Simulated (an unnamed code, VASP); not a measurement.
## TiTe2 in two plane-wave programs

One calculation is typed for both programs; each brings its own data sets. How far apart do they land? Of the first pair: The structure shown is the start of the unnamed-code relaxation below; VASP solves that cell, so the two are compared at the walk's first step.

Method: plane waves, with VASP 6.6.1 beside it; PBE, in the unnamed code.

**1. The structure**

The cell holds 3 atoms: 1 Ti and 2 Te. Its edges and angles: a = 3.716 Å, b = 3.745 Å, c = 30.424 Å, α = 90.0°, β = 90.0°, γ = 119.8°. Vacuum lies along c.

**2. The unnamed code: relaxation, PBE**

The unnamed code runs on its PAW soft_1 files.

The two programs are compared at the cell with which this relaxation starts, whose forces are those of its first step.

input.yaml reads:

```yaml
crystal:
  lattice:
    - [3.7164480252, 0.0, 0.0]
    - [-1.8582240126, 3.2510488906, 0.0]
    - [0.0, 0.0, 30.424]
  atoms:
    - { symbol: Ti, position: [0.0, 0.0, 0.328687878] }
    - { symbol: Te, position: [0.3333333333, 0.6666666667, 0.3859427272] }
    - { symbol: Te, position: [0.6666666667, 0.3333333333, 0.2714330288] }
  periodic: [true, true, false]
kpoints:
  mp_grid: { grid: [12, 12, 1] }
hamiltonian:
  xc: pbe
  pseudopotentials: { kind: paw, paw: { folder: soft_1 } }
scf:
  occupations: { method: methfessel_paxton, width: 0.2 }
output:
  forces: true
  stress: true
  eigenvalues: true
relax:
  adjacent_minimum: "off"
  f_tol: 0.001
  max_steps: 60
```

On the command line:

```sh
dft run input.yaml --threads 8 --pin off --max-ram 16384MiB --backend cpu --events-out ev --progress --plain --runs-dir out
```

Numbers of over 12 decimals in the logs are rounded to 6 here.

The log of the run:

```text
Warning: output.stress: scf.convergence.dr2_threshold = 1e-9 eV (the default of a walk held to its f_tol) is looser than the 3e-10 eV advised for a printed stress (1e-10 eV for each atom of the cell: 3). What an SCF threshold leaves in a stress goes as its square root, and in the free energy as the threshold itself, and one threshold admits the most on a small cell: [figures from the program's tests cut] Every solve  [...]
Engine: dft, x86_64-unknown-linux-gnu
Pseudopotentials: kind: paw
Pseudopotential: Ti, paw, valence charge 12, recommended cutoff 420 eV (normal), soft_1/Ti.paw
Pseudopotential: Te, paw, valence charge 16, recommended cutoff 420 eV (normal), soft_1/Te.paw
Functional definition: PBE
  parameter kappa = 0.804
  parameter beta = 0.066725
  exchange = pbe_x(kappa = kappa, mu = beta*pi^2/3)
  correlation = pbe_c(beta = beta)
Crystal: 3 atoms, lattice volume = 367.594 Å³
Basis set: ecut = 420 eV, 7241 PW (Γ), exchange–correlation on 50×54×432 points (8 copies of the dense FFT grid, shifted against one another)
Bands: 27, of which v1, the nominal top of the filled ones, is band 22 counted from 1 (21 counted from 0)
Symmetry: 4 space group operations
Space group: C2/m (ITA 12), of the structure as read, at distance tolerance 7.2e-5 Å
k-points: 43 of 144
Non-local potential: Ti, projectors of the file, l = 0: 3, l = 1: 2, l = 2: 3, l = 3: 1
Non-local potential: Te, projectors of the file, l = 0: 2, l = 1: 2, l = 2: 2, l = 3: 1
PAW form: soft (Blöchl's): semilocal exchange-correlation on the pseudo side does not see the compensation charge
PAW one-centre angular grid: Ti, 590 points (default); XC on 64 Gauss nodes
PAW one-centre angular grid: Te, 590 points (default); XC on 64 Gauss nodes
Initial density: superposition of atomic densities (neutral atoms: chi_scale 0, normalization atom)
Initial wavefunctions: pseudopotential atomic-orbital guess
Functional: x = pbe(κ = 0.804, μ = 0.219515), c = pbe(β = 0.066725)
SCF iter   1: F=—  HF=-16462.163308 eV  |F-HF|=—  |Δ(HF+E_count)|=         —  Δρ=1.32e-2  dr2=1.54e0  ethr=3.10e-3  ⟨swp⟩=13.3  Hψ=7829  notcnv=0
preconditioner: auto → LDOS  [metal: Δε(μ)=0.144 eV  Ē_g=6.247 eV  σ=0.200 eV  W_gap=0.47  n_scr=18 (ndim 8)  ℏωp=7.7 eV  f_vac=0.743  D(μ)=1.13/eV (n_scr^D=6)  β→1.0]
SCF iter   2: F=—  HF=-16462.583341 eV  |F-HF|=—  |Δ(HF+E_count)|=   4.20e-1  S|Δr|=    0.00e0  Δρ=1.37e-2  dr2=4.75e0  ethr=3.10e-3  ⟨swp⟩=4.3  Hψ=3155  notcnv=0  recentre
SCF iter   3: F=—  HF=-16461.878678 eV  |F-HF|=—  |Δ(HF+E_count)|=   7.05e-1  S|Δr|=    0.00e0  Δρ=4.71e-3  dr2=2.31e-1  ethr=3.10e-3  ⟨swp⟩=4.5  Hψ=3055  notcnv=0
SCF iter   4: F=—  HF=-16461.851507 eV  |F-HF|=—  |Δ(HF+E_count)|=   2.72e-2  S|Δr|=    0.00e0  Δρ=1.90e-3  dr2=1.84e-2  ethr=5.26e-4  ⟨swp⟩=2.4  Hψ=1928  notcnv=0
SCF iter   5: F=—  HF=-16461.848114 eV  |F-HF|=—  |Δ(HF+E_count)|=   3.39e-3  S|Δr|=    0.00e0  Δρ=2.76e-4  dr2=1.96e-4  ethr=4.18e-5  ⟨swp⟩=3.3  Hψ=2118  notcnv=0
SCF iter   6: F=—  HF=-16461.848291 eV  |F-HF|=—  |Δ(HF+E_count)|=   1.78e-4  S|Δr|=    0.00e0  Δρ=7.30e-5  dr2=1.94e-5  ethr=4.46e-7  ⟨swp⟩=3.3  Hψ=2550  notcnv=0
SCF iter   7: F=—  HF=-16461.848369 eV  |F-HF|=—  |Δ(HF+E_count)|=   7.81e-5  S|Δr|=    0.00e0  Δρ=2.05e-5  dr2=2.25e-6  ethr=4.40e-8  ⟨swp⟩=3.1  Hψ=2444  notcnv=0
SCF iter   8: F=—  HF=-16461.848371 eV  |F-HF|=—  |Δ(HF+E_count)|=   1.45e-6  S|Δr|=    0.00e0  Δρ=5.92e-6  dr2=2.42e-7  ethr=5.11e-9  ⟨swp⟩=3.5  Hψ=2626  notcnv=0
SCF iter   9: F=-16461.848371 eV  HF=-16461.848371 eV  |F-HF|=9.82e-9  |Δ(HF+E_count)|=   1.25e-7  S|Δr|=    0.00e0  Δρ=7.50e-7  dr2=1.85e-9  ethr=2.27e-10  ⟨swp⟩=12.1  Hψ=6539  notcnv=0
SCF 1 converged in 9 iterations: F = -16461.848371 eV  dr2 = 1.85e-9
  greatest PAW one-centre occupation: 0.999 electrons in one spin orbital (limit 2), on the Ti atom at site 0 (counted from 0), in its partial waves of l = 0
relax step   1: F+E_penalty+E_count = -16461.84837097 eV  Δ(F+E_penalty+E_count) = +0.000e0 eV  max|allowed force component| = 7.268e-2 eV/Å  Δτ_max = 0.0000 Å  (9 SCF iters, dr2 threshold 1.00e-7 eV, accepted)
[...]
relax step   2: F+E_penalty+E_count = -16461.84768602 eV  Δ(F+E_penalty+E_count) = +6.849e-4 eV  max|allowed force component| = 1.080e-1 eV/Å  Δτ_max = 0.0226 Å  (6 SCF iters, dr2 threshold 3.30e-7 eV, rejected (line search))
[...]
relax step   3: F+E_penalty+E_count = -16461.84909623 eV  Δ(F+E_penalty+E_count) = -7.253e-4 eV  max|allowed force component| = 3.021e-3 eV/Å  Δτ_max = 0.0098 Å  (6 SCF iters, dr2 threshold 1.00e-7 eV, accepted)
[...]
relax step   4: F+E_penalty+E_count = -16461.84909862 eV  Δ(F+E_penalty+E_count) = -2.390e-6 eV  max|allowed force component| = 1.395e-3 eV/Å  Δτ_max = 0.0012 Å  (6 SCF iters, accepted)
[...]
relax step   5: F+E_penalty+E_count = -16461.84909914 eV  Δ(F+E_penalty+E_count) = -5.198e-7 eV  max|allowed force component| = 3.663e-5 eV/Å  Δτ_max = 0.0003 Å  (5 SCF iters, accepted)
SCF converged after 5 iterations
Stability not checked: this state was not tested for a lower state beside it, because cold or Methfessel-Paxton smearing, or corrected tetrahedra, fill the levels in a way that the test cannot read (fill_not_monotonic; see scf.lower_state_search)
Free energy (F): -16461.849099 eV
Harris-Foulkes:  -16461.849099 eV  (|F-HF|=1.61e-9)
Internal energy: -16461.853100 eV  (E = F + TS)
E sigma→0 (E₀):  -16461.850099 eV
Entropy (-TS):   0.004001 eV (1.334 meV/atom)
Fermi energy:    -4.816659 eV
--- Per-component energies (eV) ---
  E_band       = -1327.853730
  E_kinetic    = 623.497849
  E_local      = -88078.852219  (includes V_loc(G=0)·N_el)
  E_nonlocal   = 193.283183
  E_hartree    = 43625.005625
  E_xc         = -360.338993
  E_vxc        = -348.327486  (∫ρ·V_xc dr)
  E_paw        = -10385.692103  (= ΣΔE_a)
  E_vpaw       = -967.466106  (= ΣTr[D̂ρ^β])
  E_aug_tail   = 0.000105  (compensation charges beyond the density's cutoff)
  E_ewald      = 37921.243454
  E_smearing   = 0.004001  (= −TS)
  E_closure    = 0.000000  (closes the sum)
  Σ components = -16461.849099   (vs F -16461.849099, Δ=0.00e0)
--- Forces (eV/Å), atoms counted from 1 ---
  atom   1  Ti     0.00000000     0.00000000     0.00000000
  atom   2  Te     0.00000000     0.00003663     0.00000446
  atom   3  Te     0.00000000    -0.00003663    -0.00000446
  max |Σ_I F_I| component: 0.00e0 eV/Å
--- 2D stress c σ (N/m, compression-positive) ---
        0.452386       0.000000       0.000000
        0.000000       0.119319       0.000000
        0.000000       0.000000       0.000000
  P = ½ c Tr σ = 0.2859 N/m
--- Band table (eV; the first three rows and the last of 43) ---
  k-point 0: bands = [... 18 lower, -6.2788, -6.2178, -4.3955, -4.3586, -4.3374, -3.6649, -3.5810, -1.4484, ... 1 higher]
  k-point 1: bands = [... 18 lower, -6.2067, -5.9476, -4.8722, -4.5692, -4.3849, -3.6489, -3.4449, -1.9073, ... 1 higher]
  k-point 2: bands = [... 18 lower, -6.1931, -6.0387, -5.7477, -4.9243, -4.4811, -3.5781, -3.3122, -2.5120, ... 1 higher]
  k-point 42: bands = [... 18 lower, -7.4662, -7.1021, -7.0861, -6.4757, -3.9296, -3.7271, -3.3653, -2.8524, ... 1 higher]
--- Relaxed structure (5 steps of the walk, 4 accepted, 0 SCFs on fresh bases) ---
  F+E_penalty+E_count = -16461.84909914 eV   max|allowed force component| = 3.663e-5 eV/Å
  cell:  # Å, volume = 367.5935 Å³
    - [3.7164480252, 0.0, 0.0]
    - [-1.8582240126, 3.2510488906, 0.0]
    - [0.0, 0.0, 30.424]
  atoms:
    - { symbol: Ti, position: [0.0, 0.0, 0.328687878] }
    - { symbol: Te, position: [0.332512, 0.665024, 0.386220] }
    - { symbol: Te, position: [0.667488, 0.334976, 0.271156] }
```

Elapsed: 6.5 s, on 8 threads of AMD EPYC 9B45 (Zen 5), shared host; peak memory 1.1 GiB.

Reading the cycles: dr2 is the Hartree energy of the density residual (eV), the measure of convergence; HF is the Harris–Foulkes estimate of the energy, which meets the free energy F at convergence.

**3. VASP: single point, PBE, start cell, pair 1**

The same cell, functional, mesh and smearing now go to VASP, with its own data sets.

Lines of VASP's logs that name or quote its potential files are left out.

INCAR reads:

```
SYSTEM = TiTe2
PREC = Accurate
ENCUT = 400
EDIFF = 1E-06
NELM = 120
ISMEAR = 1
SIGMA = 0.2
LREAL = .FALSE.
ALGO = Normal
GGA = PE
NBANDS = 18
LASPH = .TRUE.
LORBIT = 11
LWAVE = .FALSE.
LCHARG = .FALSE.
ISIF = 2
LDIPOL = .TRUE.
IDIPOL = 3
DIPOL = 0.5 0.5 0.329
LVHAR = .TRUE.
GGA_COMPAT = .FALSE.
NELMDL = -8
KPAR = 2
```

POSCAR reads:

```
TiTe2
1.0
    3.7164480252      0.0000000000      0.0000000000
   -1.8582240126      3.2510488906      0.0000000000
    0.0000000000      0.0000000000     30.4240000000
Ti Te
1 2
Direct
    0.0000000000      0.0000000000      0.3286878780
    0.3333333361      0.6666666722      0.3859427426
    0.6666666639      0.3333333277      0.2714330134
```

KPOINTS reads:

```
Automatic mesh
0
Gamma
12 12 1
0 0 0
```

Potentials, in the order of the species: Ti_sv and Te (PBE family, release 64).

On the command line:

```sh
mpirun -np 2 vasp_std
```

The log of the run:

```text
[banner, memory and clock lines left out]
running    2 mpi-ranks, on    1 nodes
 distrk:  each k-point on    1 cores,    2 groups
 distr:  one band on    1 cores,    1 groups

 POSCAR found type information on POSCAR TiTe
 POSCAR found :  2 types and       3 ions
 LDA part: xc-table for (Slater+PW92), standard interpolation
 POSCAR, INCAR and KPOINTS ok, starting setup
 FFT: planning ... GRIDC
 FFT: planning ... GRID_SOFT
 FFT: planning ... GRID
 WAVECAR not read
 entering main loop
       N       E                     dE             d eps       ncg     rms          rms(c)
DAV:   1     0.137002121003E+03    0.13700E+03   -0.91676E+03  1908   0.798E+02
DAV:   2    -0.284714674694E+00   -0.13729E+03   -0.13491E+03  2082   0.211E+02
DAV:   3    -0.174739698095E+02   -0.17189E+02   -0.17104E+02  2896   0.664E+01
DAV:   4    -0.183969104046E+02   -0.92294E+00   -0.91931E+00  2144   0.153E+01
DAV:   5    -0.184802500620E+02   -0.83340E-01   -0.83297E-01  2428   0.363E+00
DAV:   6    -0.184808963109E+02   -0.64625E-03   -0.64617E-03  2178   0.421E-01
DAV:   7    -0.184809162338E+02   -0.19923E-04   -0.19922E-04  2436   0.656E-02
DAV:   8    -0.184809163996E+02   -0.16578E-06   -0.16568E-06  2154   0.668E-03    0.121E+01
DAV:   9    -0.185046100431E+02   -0.23694E-01   -0.38167E+01  1820   0.395E+01    0.157E+01
DAV:  10    -0.166661044260E+02    0.18385E+01   -0.41722E+01  1944   0.373E+01    0.635E+00
DAV:  11    -0.162698944318E+02    0.39621E+00   -0.14125E+00  1722   0.832E+00    0.265E+00
DAV:  12    -0.161966307973E+02    0.73264E-01   -0.93787E-01  2096   0.630E+00    0.149E+00
DAV:  13    -0.161885715702E+02    0.80592E-02   -0.25143E-01  1908   0.387E+00    0.825E-01
DAV:  14    -0.161819377489E+02    0.66338E-02   -0.61773E-02  1740   0.187E+00    0.277E-01
[...]
DAV:  21    -0.161815376145E+02   -0.99452E-04   -0.81036E-06  1690   0.124E-02    0.503E-03
DAV:  22    -0.161815569677E+02   -0.19353E-04   -0.14514E-06  1590   0.755E-03    0.374E-03
DAV:  23    -0.161815824185E+02   -0.25451E-04   -0.99889E-07  1590   0.422E-03    0.495E-03
DAV:  24    -0.161815921752E+02   -0.97566E-05   -0.33057E-07  1406   0.250E-03    0.304E-03
DAV:  25    -0.161815970392E+02   -0.48641E-05   -0.17672E-07  1324   0.237E-03    0.110E-03
DAV:  26    -0.161816005840E+02   -0.35447E-05   -0.19511E-07  1244   0.230E-03    0.112E-03
DAV:  27    -0.161816024674E+02   -0.18834E-05   -0.43239E-08  1168   0.894E-04    0.995E-04
DAV:  28    -0.161816029402E+02   -0.47283E-06   -0.47754E-09   978   0.377E-04
   1 F= -.16181603E+02 E0= -.16182906E+02  d E =0.390887E-02
```

Parts of OUTCAR (step 3):

```text
ion  position               nearest neighbor table
   1  0.000  0.000  0.329-   3 2.77   3 2.77   2 2.77   2 2.77   2 2.78   3 2.78
   2  0.333  0.667  0.386-   1 2.77   1 2.77   1 2.78
   3  0.667  0.333  0.271-   1 2.77   1 2.77   1 2.78

  LATTYP: Found a base centered orthorhombic cell.
 ALAT       =     3.7164480252
 B/A-ratio  =     1.7495462703
 C/A-ratio  =     8.1863111750

 Subroutine GETGRP returns: Found  4 space group operations
 (whereof  2 operations were pure point group operations)

The static configuration has the point symmetry C_1h.
 The point group associated with its full space group is C_2h.

 Found     43 irreducible k-points:

   k-points           NKPTS =     43   k-points in BZ     NKDIM =     43   number of bands    NBANDS=     18

   dimension x,y,z NGX =    24 NGY =   24 NGZ =  200
   dimension x,y,z NGXF=    48 NGYF=   48 NGZF=  400

   ENCUT  =  400.0 eV  29.40 Ry    5.42 a.u.   6.06  6.11 49.61*2*pi/ulx,y,z

   NELECT =      24.0000    total number of electrons

 k-points in reciprocal lattice and weights: Automatic mesh
   0.00000000  0.00000000  0.00000000       0.007
   0.08333333  0.00000000  0.00000000       0.028
   0.16666667  0.00000000  0.00000000       0.028
   0.25000000  0.00000000  0.00000000       0.028
   0.33333333 -0.00000000  0.00000000       0.028
   0.41666667  0.00000000  0.00000000       0.028
   0.50000000  0.00000000  0.00000000       0.014
   0.00000000  0.08333333  0.00000000       0.014
   0.08333333  0.08333333  0.00000000       0.028
[...]
0.16666667  0.41666667  0.00000000       0.014
   0.00000000  0.50000000  0.00000000       0.007

 dipolmoment           0.000000      0.000000      0.000004 electrons x Angstroem

 average (electrostatic) potential at core
       1 -83.8633       2 -96.3416       3 -96.3416

 E-fermi :  -2.2963

 k-point     1 :       0.0000    0.0000    0.0000
  band No.  band energies     occupation
    ...
      6     -13.5277      2.00000
      7      -6.5590      2.00000
      8      -3.7828      2.00000
      9      -3.7633      2.00000
     10      -3.7276      2.00000
     11      -1.8813     -0.01246
     12      -1.8485     -0.00685
     13      -1.8024     -0.00265
     14      -1.1407     -0.00000
     15      -1.0634     -0.00000
    ...

 k-point     2 :       0.0833    0.0000    0.0000
  band No.  band energies     occupation
    ...
      7      -6.4699      2.00000
      8      -4.2216      2.00000
      9      -3.7588      2.00000
     10      -3.3930      2.00000
     11      -2.3140      1.14948
     12      -2.1015     -0.04440
     13      -1.8406     -0.00588
     14      -1.1061     -0.00000
     15      -0.9685     -0.00000
     16       0.6671     -0.00000
    ...

 k-point     3 :       0.1667    0.0000    0.0000
  band No.  band energies     occupation
    ...
      8      -4.7556      2.00000
      9      -3.7471      2.00000
     10      -3.4747      2.00000
     11      -3.1824      2.00000
     12      -2.4796      2.02824
     13      -1.9347     -0.02824
     14      -1.0541     -0.00000
     15      -0.8244     -0.00000
     16       0.0515     -0.00000
     17       0.7995     -0.00000
    ...

  Total        0.4249060      0.1216130      0.2173292      0.0000000     -0.0784728      0.0000000
  in kB        1.8519768      0.5300574      0.9472417      0.0000000     -0.3420280      0.0000000
  external PRESSURE =       1.1097586 kB  Pullay stress =       0.0000000 kB

  energy-cutoff  :      400.00
  volume of cell :      367.59
      direct lattice vectors                 reciprocal lattice vectors
     3.716448025  0.000000000  0.000000000     0.269074125  0.153796518  0.000000000
    -1.858224013  3.251048891  0.000000000     0.000000000  0.307593036  0.000000000
     0.000000000  0.000000000 30.424000000     0.000000000  0.000000000  0.032868788

 POSITION                                       TOTAL-FORCE (eV/Angst)
 -----------------------------------------------------------------------------------
      0.00000      0.00000     10.00000         0.000000      0.000000      0.000000
     -0.00000      2.16737     11.74192         0.000000     -0.022153      0.084468
      1.85822      1.08368      8.25808         0.000000      0.022153     -0.084468
 -----------------------------------------------------------------------------------
    total drift:                               -0.000000     -0.000000      0.000032

  FREE ENERGIE OF THE ION-ELECTRON SYSTEM (eV)
  ---------------------------------------------------
  free  energy   TOTEN  =       -16.1816029402 eV

  energy  without entropy=      -16.1855118059  energy(sigma->0) =      -16.18290590

 vacuum level on the upper side and lower side of the slab         2.533         2.533

 total charge
# of ion       s       p       d       tot
------------------------------------------
    1        2.167   6.124   1.858  10.150
    2        1.384   2.003   0.035   3.421
    3        1.384   2.003   0.035   3.421
--------------------------------------------------
tot          4.935  10.131   1.927  16.992

[... 3 further parts left out ...]
```

This run has no spin polarisation, so a moment on Ti, if there is one, isn't seen.

**4. Comparison**

Known differences besides the potentials themselves: the unnamed code cuts the interaction across the vacuum, VASP repeats the sheet with a dipole correction (LDIPOL); the data sets hold 44 valence electrons in the unnamed code (on its PAW soft_1 files) and 24 in VASP; the cutoff is 420 eV in the unnamed code and 400 eV in VASP. Total energies have different zeros and are not compared.

Forces (eV/Å; atoms numbered as in POSCAR):

| atom | unnamed code x, y, z | VASP x, y, z |
| --- | --- | --- |
| Ti1 | 0.000, 0.000, 0.000 | 0.000, 0.000, 0.000 |
| Te2 | 0.000, -0.022, 0.073 | 0.000, -0.022, 0.084 |
| Te3 | 0.000, 0.022, -0.073 | 0.000, 0.022, -0.084 |

The forces differ by 5.5 meV/Å r.m.s., which is 13.5 % of the r.m.s. force of 0.041 eV/Å (both taken over all components). Where the cell holds vacuum, a pressure given here is an average over it and none of the material.

**5. The unnamed code: relaxation, PBE**

This run makes the geometry at which the two programs are then compared.

The structure compared here is the end of the unnamed-code relaxation.

This is the run of step 2 again, met here at its other cell.

**6. VASP: single point, PBE, relaxed atoms in a fixed cell, pair 2**

The same cell, functional, mesh and smearing now go to VASP, with its own data sets.

INCAR is that of step 3.

POSCAR reads:

```
TiTe2
1.0
    3.7164480252      0.0000000000      0.0000000000
   -1.8582240126      3.2510488906      0.0000000000
    0.0000000000      0.0000000000     30.4240000000
Ti Te
1 2
Direct
    0.0000000000      0.0000000000      0.3286878780
    0.3325119943      0.6650239886      0.3862195730
    0.6674880057      0.3349760114      0.2711561830
```

KPOINTS is that of step 3.

On the command line:

```sh
mpirun -np 2 vasp_std
```

The log of the run:

```text
[... set-up lines as in an earlier step ...]
 entering main loop
       N       E                     dE             d eps       ncg     rms          rms(c)
DAV:   1     0.136804094869E+03    0.13680E+03   -0.91656E+03  1908   0.798E+02
DAV:   2    -0.305472657762E+00   -0.13711E+03   -0.13475E+03  2082   0.211E+02
DAV:   3    -0.174916614510E+02   -0.17186E+02   -0.17103E+02  2904   0.664E+01
DAV:   4    -0.184130886619E+02   -0.92143E+00   -0.91784E+00  2138   0.153E+01
[...]
DAV:  26    -0.161825203971E+02   -0.36566E-05   -0.22861E-07  1260   0.264E-03    0.111E-03
DAV:  27    -0.161825223837E+02   -0.19866E-05   -0.50096E-08  1162   0.975E-04    0.103E-03
DAV:  28    -0.161825228985E+02   -0.51484E-06   -0.56081E-09   982   0.420E-04
   1 F= -.16182523E+02 E0= -.16183866E+02  d E =0.402849E-02
```

Parts of OUTCAR (step 6):

```text
  Total        0.2781103      0.0258702     -0.0351651      0.0000000     -0.0005772      0.0000000
  in kB        1.2121594      0.1127566     -0.1532691      0.0000000     -0.0025156      0.0000000
  external PRESSURE =       0.3905490 kB  Pullay stress =       0.0000000 kB

 POSITION                                       TOTAL-FORCE (eV/Angst)
 -----------------------------------------------------------------------------------
      0.00000      0.00000     10.00000         0.000000      0.000000      0.000000
      0.00000      2.16203     11.75034         0.000000      0.000256      0.011893
      1.85822      1.08902      8.24966        -0.000000     -0.000256     -0.011893
 -----------------------------------------------------------------------------------
    total drift:                               -0.000000     -0.000000      0.000032

  FREE ENERGIE OF THE ION-ELECTRON SYSTEM (eV)
  ---------------------------------------------------
  free  energy   TOTEN  =       -16.1825228985 eV

  energy  without entropy=      -16.1865513856  energy(sigma->0) =      -16.18386573

[... 2 parts as in an earlier step ...]

[... 1 further part left out ...]
[key lines of the parts left out:]
E-fermi :  -2.2910
```

The run ends at a pressure of 0.04 GPa, with forces up to 0.012 eV/Å.

(Continued in part 2 of 2.)

[Lines on the potential files, build, host, timing and source positions are cut from VASP's logs without a mark.]

[Logs are printed without paths, hosts, clocks, repeated set-up lines and the standing remarks that a program may print on its own settings, such as how far it seeks lower states.]

[Hosts, paths, dates, database ids (printed as entryN), source tags and the programs' standing remarks are cut or masked in the printed files.]

[VASP runs that did not converge can be left out without a line of their own.]
